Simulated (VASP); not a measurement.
# Fe4Ir5 in VASP: single point with PBE

Aim: the single point of Fe4Ir5 with PBE.

Everything below comes from runs of VASP 6.6.1. Logs are shortened: lines on timing, memory, paths and dates and some standing lists are left out, and cuts for length are marked.

## 1. The cell of the first run

The cell holds a slab with vacuum, 9 atoms: a = 2.709 Å, b = 2.709 Å, c = 29.619 Å, α = 90.00°, β = 90.00°, γ = 120.00°.

## 2. Single point, PBE, collinear spin, ferromagnetic start

INCAR

```
PREC     = Accurate       # precision mode
ENCUT    = 520            # plane-wave cutoff, eV
EDIFF    = 1E-6           # SCF threshold, eV
ISMEAR   = -1             # smearing method
SIGMA    = 0.05           # smearing width, eV
LREAL    = False          # projectors in reciprocal space
LASPH    = True           # aspherical terms in the spheres
NELM     = 150            # most SCF steps
ALGO     = Normal         # electronic algorithm
ISIF     = 2              # what is computed and relaxed
LWAVE    = False          # write WAVECAR
LCHARG   = False          # write CHGCAR
ISPIN    = 2              # spin polarisation
MAGMOM   = 2.6 2.6 2.6 2.6 0 0 0 0 0 # initial moments
LORBIT   = 11             # projections on sites
LMAXMIX  = 4              # l up to which the mixer works
GGA      = PE             # functional
NBANDS   = 52             # bands
KPAR     = 4
```

KPOINTS

```
regular mesh
0
Gamma
  25 25 1
```

POSCAR

```
Fe4Ir5
1.0
    2.7090680000      0.0000000000      0.0000000000
   -1.3545340000      2.3461210000      0.0000000000
    0.0000000000      0.0000000000     29.6191080000
Fe Ir
4 5
Direct
    0.0000000000      0.0000000000      0.2194530000
    0.6666670000      0.3333330000      0.2820180000
    0.6666670000      0.3333330000      0.7179820000
    0.3333330000      0.6666670000      0.7805470000
    0.3333330000      0.6666670000      0.3506410000
    0.0000000000      0.0000000000      0.4253200000
    0.6666670000      0.3333330000      0.5000000000
    0.3333330000      0.6666670000      0.5746800000
    0.0000000000      0.0000000000      0.6493590000
```

Potentials or basis: VASP PAW PBE potentials, release 64 (Fe, Ir).

The run is started by

```bash
cat potpaw_PBE.64/Fe/POTCAR potpaw_PBE.64/Ir/POTCAR > POTCAR
mpirun -np 4 vasp_std > vasp.out
```

OUTCAR:

```text
PREC = Accurate
   ENCUT = 520
   EDIFF = 1E-6
   ISMEAR = -1
   LREAL = False
   LASPH = True
   NELM = 150
   ISIF = 2
   ISPIN = 2
   LORBIT = 11
   GGA = PE

 ion  position               nearest neighbor table
   1  0.000  0.000  0.219-   2 2.42   2 2.42   2 2.42
   2  0.667  0.333  0.282-   1 2.42   1 2.42   1 2.42   5 2.56   5 2.56   5 2.56
   3  0.667  0.333  0.718-   4 2.42   4 2.42   4 2.42   9 2.56   9 2.56   9 2.56
   4  0.333  0.667  0.781-   3 2.42   3 2.42   3 2.42
   5  0.333  0.667  0.351-   2 2.56   2 2.56   2 2.56   6 2.71   6 2.71   6 2.71
   6  0.000  0.000  0.425-   5 2.71   5 2.71   5 2.71   7 2.71   7 2.71   7 2.71
   7  0.667  0.333  0.500-   8 2.71   6 2.71   8 2.71   6 2.71   6 2.71   8 2.71
   8  0.333  0.667  0.575-   9 2.71   9 2.71   9 2.71   7 2.71   7 2.71   7 2.71
   9  0.000  0.000  0.649-   3 2.56   3 2.56   3 2.56   8 2.71   8 2.71   8 2.71

  LATTYP: Found a hexagonal cell.
 ALAT       =     2.7090680000
 C/A-ratio  =    10.9333202415

  Lattice vectors:

 A1 = (   2.7090680000,   0.0000000000,   0.0000000000)
 A2 = (  -1.3545340000,   2.3461210000,   0.0000000000)
 A3 = (   0.0000000000,   0.0000000000,  29.6191080000)

Analysis of symmetry for initial positions (statically):
=====================================================================
 Subroutine PRICEL returns:
 Original cell was already a primitive cell.

 Routine SETGRP: Setting up the symmetry group for a
 hexagonal supercell.

 Subroutine GETGRP returns: Found 12 space group operations
 (whereof  6 operations were pure point group operations)
 out of a pool of 24 trial point group operations.

The static configuration has the point symmetry C_3v.
 The point group associated with its full space group is D_3d.

Analysis of symmetry for dynamics (positions and initial velocities):
=====================================================================
 Subroutine PRICEL returns:
 Original cell was already a primitive cell.

 Routine SETGRP: Setting up the symmetry group for a
 hexagonal supercell.

 Subroutine GETGRP returns: Found 12 space group operations
 (whereof  6 operations were pure point group operations)
 out of a pool of 24 trial point group operations.

The dynamic configuration has the point symmetry C_3v.
 The point group associated with its full space group is D_3d.

Analysis of structural, dynamic, and magnetic symmetry:
=====================================================================
 Subroutine PRICEL returns:
 Original cell was already a primitive cell.

 Routine SETGRP: Setting up the symmetry group for a
 hexagonal supercell.

 Subroutine GETGRP returns: Found 12 space group operations
 (whereof  6 operations were pure point group operations)
 out of a pool of 24 trial point group operations.

The overall configuration has the point symmetry C_3v.
 The point group associated with its full space group is D_3d.

 Subroutine INISYM returns: Found 12 space group operations
 (whereof  6 operations are pure point group operations),
 and found     1 'primitive' translations

----------------------------------------------------------------------------------------

                                     Primitive cell

  volume of cell :     188.2532

  direct lattice vectors                    reciprocal lattice vectors
     2.709068000  0.000000000  0.000000000     0.369130638  0.213117738  0.000000000
    -1.354534000  2.346121000  0.000000000     0.000000000  0.426235475  0.000000000
     0.000000000  0.000000000 29.619108000     0.000000000  0.000000000  0.033761989

  length of vectors
     2.709068000  2.709067386 29.619108000     0.426235379  0.426235475  0.033761989

  position of ions in fractional coordinates (direct lattice)
     0.000000000  0.000000000  0.219453000
     0.666667000  0.333333000  0.282018000
     0.666667000  0.333333000  0.717982000
     0.333333000  0.666667000  0.780547000
     0.333333000  0.666667000  0.350641000
     0.000000000  0.000000000  0.425320000
[... 49 lines left out ...]
  0.200000  0.000000  0.000000      6.000000
[... 16 lines left out ...]
  0.400000  0.040000  0.000000     12.000000
  0.440000  0.040000  0.000000     12.000000
 [... further k-points ...]
   k-points           NKPTS =     65   k-points in BZ     NKDIM =     65   number of bands    NBANDS=     52
   number of dos      NEDOS =    301   number of ions     NIONS =      9
   total plane-waves  NPLWV =  89600
   dimension x,y,z NGX =    20 NGY =   20 NGZ =  224
   dimension x,y,z NGXF=    40 NGYF=   40 NGZF=  448
   ions per type =               4   5
   NGX,Y,Z   is equivalent  to a cutoff of  12.27, 12.27, 12.57 a.u.
   NGXF,Y,Z  is equivalent  to a cutoff of  24.55, 24.55, 25.15 a.u.
 SYSTEM =  unknown system
   PREC   = accura    normal or accurate (medium, high low for compatibility)
   ISTART =      0    job   : 0-new  1-cont  2-samecut
   ICHARG =      2    charge: 1-file 2-atom 10-const
   ISPIN  =      2    spin polarized calculation?
   LNONCOLLINEAR =      F non collinear calculations
   LSORBIT =      F    spin-orbit coupling
   LASPH  =      T    aspherical Exc in radial PAW
   ENCUT  =  520.0 eV  38.22 Ry    6.18 a.u.   5.04  5.04 55.07*2*pi/ulx,y,z
   NELM   =    150;   NELMIN=  2; NELMDL= -5     # of ELM steps
   EDIFF  = 0.1E-05   stopping-criterion for ELM
   LREAL  =      F    real-space projection
[... 7 lines left out ...]
   TEBEG  =    0.0;   TEEND  =   0.0 temperature during run
   PSTRESS=    0.0 pullay stress
   NELECT =      77.0000    total number of electrons
   NUPDOWN=      -1.0000    fix difference up-down
   EMIN   =  10.00;   EMAX   =-10.00  energy-range for DOS
   EFERMI =   0.00;   METHOD = LEGACY
   ISMEAR =    -1;   SIGMA  =   0.05  broadening in eV -4-tet -1-fermi 0-gaus
   EFERMI_NEDOS =   21; number of points for ismear=-14 and -15
   IALGO  =     38    algorithm
   IMIX   =      4    mixing-type and parameters
     AMIX     =   0.40;   BMIX     =  1.00
     AMIX_MAG =   1.60;   BMIX_MAG =  1.00
  volume/ion in A,a.u.               =      20.92       141.16
  Fermi-wavevector in a.u.,A,eV,Ry     =   1.215228  2.296447 20.092788  1.476778
  Thomas-Fermi vector in A             =   2.350622
   LORBIT       =     11    0 simple, 1 ext, 2 COOP (PROOUT), +10 PAW based schemes
   GGA     = PE    functional components
   LHFCALC =     F    Hartree Fock is set to
   AEXX    =    0.0000 exact exchange contribution
   IVDW    =     0    specifies the selected vdW correction
   LEPSILON=     F    determine dielectric tensor
   LRPA    =     F    only Hartree local field effects (RPA)
 spin polarized calculation
  energy-cutoff  :      520.00
  volume of cell :      188.25
 maximum number of plane-waves:      5131
   NGX = 11   NGY = 11   NGZ =111

 number of electron      76.9999989 magnetization       9.9739216

 number of electron      76.9999989 magnetization      10.7357418

 Free energy of the ion-electron system (eV)
  ---------------------------------------------------
  ext. energy  EPLUGINS =         0.00000000
  ---------------------------------------------------
  free energy    TOTEN  =       -74.93456230 eV

  energy without entropy =      -74.84054277  energy(sigma->0) =      -74.88755254

 E-fermi :   3.8279     XC(G=0):  -9.1728

 val. band max:        3.8245353841   @ k =   0.4000   0.0000   0.0000
 cond. band min:       3.8295764584   @ k =   0.0800   0.0400   0.0000
 fundamental gap:      0.0050410743
 Fermi energy:         3.8278948091

 spin component 1

 k-point     1 :       0.0000    0.0000    0.0000
  band No.  band energies     occupation
      1      -7.0425      1.00000
      2      -6.3135      1.00000
      3      -5.3650      1.00000
      4      -4.5782      1.00000
      5      -4.3031      1.00000
      6      -3.3101      1.00000
[... 1261 lines left out ...]
     49       5.9231      0.00000
     50       6.0959      0.00000

 [... further k-points ...]

 spin component 2

 k-point     1 :       0.0000    0.0000    0.0000
  band No.  band energies     occupation
      1      -7.0332      1.00000
      2      -6.2781      1.00000
      3      -5.3028      1.00000
      4      -4.5392      1.00000
      5      -4.3016      1.00000
      6      -3.0467      1.00000
[... 1261 lines left out ...]
     49       6.5042      0.00000
     50       6.7530      0.00000

 [... further k-points ...]

 [bands above 50 left out]

------------------------ aborting loop because EDIFF is reached ----------------------------------------

  FORCE on cell =-STRESS in cart. coord.  units (eV):
  Direction    XX          YY          ZZ          XY          YZ          ZX
  --------------------------------------------------------------------------------------
  -------------------------------------------------------------------------------------
  Total        3.6588298      3.6588276      7.9903851      0.0000000      0.0000000      0.0000000
  in kB       31.1394185     31.1393996     68.0042425      0.0000000      0.0000000      0.0000000
  external PRESSURE =      43.4276869 kB  Pullay stress =       0.0000000 kB

 VOLUME and BASIS-vectors are now :
 -----------------------------------------------------------------------------
  energy-cutoff  :      520.00
  volume of cell :      188.25
      direct lattice vectors                 reciprocal lattice vectors
     2.709068000  0.000000000  0.000000000     0.369130638  0.213117738  0.000000000
    -1.354534000  2.346121000  0.000000000     0.000000000  0.426235475  0.000000000
     0.000000000  0.000000000 29.619108000     0.000000000  0.000000000  0.033761989

 POSITION                                       TOTAL-FORCE (eV/Angst)
 -----------------------------------------------------------------------------------
      0.00000      0.00000      6.50000         0.000000     -0.000000     -0.073887
      1.35454      0.78204      8.35312         0.000000      0.000000     -0.541485
      1.35454      0.78204     21.26599        -0.000000     -0.000000      0.541485
     -0.00000      1.56408     23.11911        -0.000000      0.000000      0.073887
     -0.00000      1.56408     10.38567        -0.000000      0.000000     -0.130699
      0.00000      0.00000     12.59760        -0.000000     -0.000000      0.302204
      1.35454      0.78204     14.80955         0.000000     -0.000000      0.000000
     -0.00000      1.56408     17.02151         0.000000      0.000000     -0.302204
      0.00000      0.00000     19.23343         0.000000     -0.000000      0.130699
 -----------------------------------------------------------------------------------
    total drift:                                0.000037     -0.000021     -0.000443

  FREE ENERGIE OF THE ION-ELECTRON SYSTEM (eV)
  ---------------------------------------------------
  free  energy   TOTEN  =       -74.9345623010 eV

  energy  without entropy=      -74.8405427750  energy(sigma->0) =      -74.88755254

 total charge

# of ion       s       p       d       tot
------------------------------------------
    1        0.465   0.364   6.164   6.993
    2        0.471   0.531   6.218   7.219
    3        0.471   0.531   6.218   7.219
    4        0.465   0.364   6.164   6.993
    5        0.702   0.749   7.003   8.453
    6        0.679   0.746   6.996   8.421
    7        0.678   0.749   6.990   8.418
    8        0.679   0.746   6.996   8.421
    9        0.702   0.749   7.003   8.453
--------------------------------------------------
tot          5.312   5.528  59.752  70.591

 magnetization (x)

# of ion       s       p       d       tot
------------------------------------------
    1       -0.007  -0.018   2.797   2.772
    2       -0.007  -0.026   2.528   2.496
    3       -0.007  -0.026   2.528   2.496
    4       -0.007  -0.018   2.797   2.772
    5       -0.008  -0.012   0.085   0.065
    6       -0.003   0.001  -0.057  -0.058
    7        0.001   0.003  -0.003   0.001
    8       -0.003   0.001  -0.057  -0.058
    9       -0.008  -0.012   0.085   0.065
--------------------------------------------------
tot         -0.046  -0.107  10.704  10.551
```

It took 26 min on 4 MPI ranks of Intel Xeon Platinum 8488C (Sapphire Rapids), shared host; peak memory 0.99 GiB.

What came out:

- Free energy: -74.9346 eV
- Largest force: 0.541 eV/Å
- Net moment: 10.74 μB per cell
- Site moments: Fe +2.77, +2.50 (each value once); Ir +0.07, -0.06, +0.00 (each value once) μB
- Valence electrons inside the program's atomic spheres: Fe 6.99, 7.22 (each value once); Ir 8.45, 8.42 (each value once)

Forces on the atoms (eV/Å):
```
Fe   0.000  0.000 -0.074
Fe   0.000  0.000 -0.541
Fe   0.000  0.000  0.541
Fe   0.000  0.000  0.074
Ir   0.000  0.000 -0.131
Ir   0.000  0.000  0.302
Ir   0.000  0.000  0.000
Ir   0.000  0.000 -0.302
Ir   0.000  0.000  0.131
```

Caveat: spin-orbit coupling is left out, which moves the levels of the heavy elements.
